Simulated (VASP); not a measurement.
Consider the following.

```yaml
crystal:
  lattice:
    - [-2.96312, 2.96312, 1.61388]
    - [2.96312, -2.96312, 1.61388]
    - [2.96312, 2.96312, -1.61388]
  atoms:
    - { symbol: Sn, position: [0.25000, 0.75000, 0.50000] }
    - { symbol: Sn, position: [0.96902, 0.96902, 0.00000] }
```

These are PBE GGA, VASP's PBE PAW potentials (set 64) (plane waves; VASP) values and carry that method's errors. Run with 480 eV cut-off, 12×12×12 Γ-centred mesh, first-order Methfessel-Paxton smearing of 0.10 eV, potentials Sn_d.

Unless said otherwise, spin-orbit coupling is left out, though it shifts the bands of the heavy elements here.

**Question.** Estimate the energy per atom (σ→0), band gap (on the k-mesh) with the smallest direct gap where there is one.

**Answer.** 
band gap (on the k-mesh): none (metal, semimetal or under 0.01 eV)
energy per atom (σ→0): -3.805 eV/atom

Only differences to runs with the same potentials and settings are physical.

The compound is Sn in the beta structure. This cell was strained or had an atom moved on purpose.
